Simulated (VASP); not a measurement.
PbSe (rock salt) relaxed at rising pressure, in one space group throughout; other phases were not tried. The pressures are those reached. Level of theory: LDA (Ceperley-Alder, Perdew-Zunger), VASP's LDA PAW potentials (set 64) (plane waves; VASP).

```
P (GPa)  V (Å³/atom)    k-mesh
-------  -----------  --------
0.06          27.584  11×11×11
4.97          25.624     8×8×8
9.93          24.245     8×8×8
19.94         22.273     8×8×8
29.93         20.890     8×8×8
```

A change of mesh leaves a small step in the series.

Problem. Fit an equation of state and predict the volume at 45.02 GPa.

Solution. Least squares on the third-order Birch-Murnaghan form, P = (3B0/2)(y⁷ − y⁵)[1 + (3/4)(B′ − 4)(y² − 1)] with y = (V0/V)^(1/3), gives V0 = 27.601 Å³/atom, B0 = 57 GPa and B′ = 4.5, and so 19.391 Å³/atom. The run gave 19.331 Å³/atom, -0.3 % from the fit.

Pressures at which the relaxation failed are left out.

The compound is PbSe in the rock salt structure.
